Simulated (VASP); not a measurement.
Calculation: AM05 GGA, VASP's PBE PAW potentials (set 64) (plane waves; VASP).

A VASP calculation is set up with these files.

### INCAR
```
SYSTEM = Ge
PREC = Accurate; ENCUT = 520; LREAL = .False.
LASPH = .True.
EDIFF = 1E-6; NELM = 100; ALGO = Normal
LMAXMIX = 4
ISMEAR = 0; SIGMA = 0.05
GGA = AM
IBRION = 2; NSW = 60; ISIF = 3
EDIFFG = -0.01
LWAVE = .False.; LCHARG = .False.
```

**POSCAR**
```
Ge
1.0
  0.0000000000   2.8290000000   2.8290000000
  2.8290000000   0.0000000000   2.8290000000
  2.8290000000   2.8290000000   0.0000000000
Ge
2
Cartesian
  0.0000000000   0.0000000000   0.0000000000
  1.4145000000   1.4145000000   1.4145000000
```

KPOINTS:
```
Automatic mesh
0
Gamma
7 7 7
0 0 0
```

POTCAR, in this order: Ge_d (PBE.64 set). Program: vasp_std.

What VASP printed:

File OSZICAR:
```
       N       E                     dE             d eps       ncg     rms          rms(c)
DAV:   1     0.162802042226E+03    0.16280E+03   -0.15361E+04   730   0.427E+03
DAV:   2     0.112997458673E+02   -0.15150E+03   -0.14894E+03   720   0.533E+02
DAV:   3    -0.887719246919E+01   -0.20177E+02   -0.20019E+02   800   0.147E+02
DAV:   4    -0.948409480752E+01   -0.60690E+00   -0.60572E+00   814   0.292E+01
DAV:   5    -0.949399201610E+01   -0.98972E-02   -0.98957E-02   814   0.393E+00    0.331E+00
DAV:   6    -0.941205959134E+01    0.81932E-01   -0.30788E-02   868   0.236E+00    0.193E+00
DAV:   7    -0.936981461344E+01    0.42245E-01   -0.67356E-02   752   0.277E+00    0.167E-01
DAV:   8    -0.937219372000E+01   -0.23791E-02   -0.95961E-03   842   0.160E+00    0.469E-02
DAV:   9    -0.937232154501E+01   -0.12783E-03   -0.56810E-04   836   0.460E-01    0.238E-02
DAV:  10    -0.937238700040E+01   -0.65455E-04   -0.12587E-04   790   0.747E-02    0.664E-03
DAV:  11    -0.937238864136E+01   -0.16410E-05   -0.78219E-06   848   0.456E-02    0.218E-03
DAV:  12    -0.937238891642E+01   -0.27507E-06   -0.11067E-06   576   0.127E-02
   1 F= -.93723889E+01 E0= -.93722713E+01  d E =-.937239E+01
       N       E                     dE             d eps       ncg     rms          rms(c)
DAV:   1    -0.943192592899E+01   -0.59537E-01   -0.85209E-01   952   0.197E+01    0.142E+00
DAV:   2    -0.938830058819E+01    0.43625E-01   -0.60478E-02   932   0.511E+00    0.708E-01
DAV:   3    -0.937433531838E+01    0.13965E-01   -0.24216E-02   942   0.288E+00    0.166E-01
DAV:   4    -0.937335456474E+01    0.98075E-03   -0.28922E-03   906   0.114E+00    0.357E-02
DAV:   5    -0.937333448940E+01    0.20075E-04   -0.24206E-04   876   0.312E-01    0.275E-02
DAV:   6    -0.937333258035E+01    0.19091E-05   -0.20714E-05   910   0.937E-02    0.805E-04
DAV:   7    -0.937333266829E+01   -0.87939E-07   -0.88464E-07   442   0.159E-02
   2 F= -.93733327E+01 E0= -.93732198E+01  d E =-.943752E-03
```

### OUTCAR
```
------------------------ aborting loop because EDIFF is reached ----------------------------------------
  FORCE on cell =-STRESS in cart. coord.  units (eV):
  Direction    XX          YY          ZZ          XY          YZ          ZX
  --------------------------------------------------------------------------------------
  Total       -0.0016621     -0.0016621     -0.0016621      0.0000000      0.0000000      0.0000000
  in kB       -0.0580014     -0.0580014     -0.0580014      0.0000000      0.0000000      0.0000000
  external PRESSURE =      -0.0580014 kB  Pullay stress =       0.0000000 kB
  volume of cell :       45.91
      direct lattice vectors                 reciprocal lattice vectors
     0.000000000  2.842047738  2.842047738    -0.175929487  0.175929487  0.175929487
     2.842047738  0.000000000  2.842047738     0.175929487 -0.175929487  0.175929487
     2.842047738  2.842047738 -0.000000000     0.175929487  0.175929487 -0.175929487
 POSITION                                       TOTAL-FORCE (eV/Angst)
 -----------------------------------------------------------------------------------
      0.00000      0.00000      0.00000        -0.000000     -0.000000     -0.000000
      1.42102      1.42102      1.42102         0.000000      0.000000      0.000000
 -----------------------------------------------------------------------------------
    total drift:                                0.000000      0.000000      0.000000
  FREE ENERGIE OF THE ION-ELECTRON SYSTEM (eV)
  ---------------------------------------------------
  free  energy   TOTEN  =        -9.3733326683 eV

  energy  without entropy=       -9.3731069313  energy(sigma->0) =       -9.37321980

 reached required accuracy - stopping structural energy minimisation
```
(Selected blocks of OUTCAR.)

**CONTCAR**
```
Ge
   1.00000000000000
     0.0000000000000000    2.8420477375263205    2.8420477375263205
     2.8420477375263205    0.0000000000000000    2.8420477375263205
     2.8420477375263205    2.8420477375263205   -0.0000000000000000
  Ge
     2
Direct
     0.0000000000000000    0.0000000000000000    0.0000000000000000
     0.2500000000000000    0.2500000000000000    0.2500000000000000
```

**OUTCAR**
```
 val. band max:        4.7840631007   @ k =   0.0000   0.0000   0.0000

 cond. band min:       4.9643643176   @ k =   0.4286   0.0000   0.0000


 Fermi energy:         4.7993362769

 k-point     1 :       0.0000    0.0000    0.0000
  band No.  band energies     occupation
      1     -20.0079      2.00000
      2     -20.0079      2.00000
      3     -20.0079      2.00000
      4     -19.9737      2.00000
      5     -19.9737      2.00000
      6     -19.7689      2.00000
      7     -19.7689      2.00000
      8     -19.7689      2.00000
      9     -19.7573      2.00000
     10     -19.7573      2.00000
     11      -7.8821      2.00000
     12       4.6941      1.99708
     13       4.7841      1.33439
     14       4.7841      1.33425
     15       4.7841      1.33425
     16       7.3198      0.00000
     17       7.3198      0.00000
     18       7.3198      0.00000

 k-point     2 :       0.1429    0.0000    0.0000
  band No.  band energies     occupation
      1     -20.0174      2.00000
      2     -20.0174      2.00000
      3     -20.0048      2.00000
      4     -19.9602      2.00000
      5     -19.9602      2.00000
      6     -19.7832      2.00000
      7     -19.7832      2.00000
      8     -19.7725      2.00000
      9     -19.7452      2.00000
     10     -19.7452      2.00000
     11      -7.6374      2.00000
     12       2.0664      2.00000
     13       4.3761      2.00000
     14       4.3761      2.00000
     15       5.7391      0.00000
     16       7.8653      0.00000
     17       7.8653      0.00000
     18       8.4973      0.00000

 k-point     3 :       0.2857    0.0000    0.0000
  band No.  band energies     occupation
      1     -20.0275      2.00000
      2     -20.0275      2.00000
      3     -19.9976      2.00000
      4     -19.9423      2.00000
      5     -19.9423      2.00000
      6     -19.7974      2.00000
      7     -19.7974      2.00000
      8     -19.7809      2.00000
      9     -19.7347      2.00000
...
```

The compound is Ge in the diamond structure. This run relaxes it. Symmetry was kept, so distortions that lower it aren't found. The printed band edges don't mark a real gap: at this level, without spin–orbit coupling, Ge comes out gapless, with a threefold level at Γ (4.7841 eV) that is only partly filled. Real Ge is a semiconductor.
